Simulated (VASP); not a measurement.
A 62-atom supercell of NaCl (rock salt) holds Na vacancy with a neighbouring Cl vacancy in charge state +1. It is relaxed twice, with the total moment held at 1 and at 3 μB. Calculation: PBE GGA, VASP's PBE PAW potentials (set 64) (plane waves; VASP 6.6.1). Settings: PREC = Normal, LREAL = Auto, ISYM = 0, NELECT = 433.0, EDIFF = 1E-5, 400 eV cut-off, 1×1×1 Γ-centred mesh, Gaussian smearing of 0.050 eV, potentials Na_pv Cl.

The cell is charged, with a uniform compensating background. The supercell is sampled at Γ alone, which is coarse: total energies, pressure and levels can be off, energies of defects by several tenths of an eV.

Question: Which spin state lies lower, and by how much?

Answer: The state with 1 μB lies lower, by 4.50 eV.

The cell is a supercell with a defect, built from NaCl (rock salt).
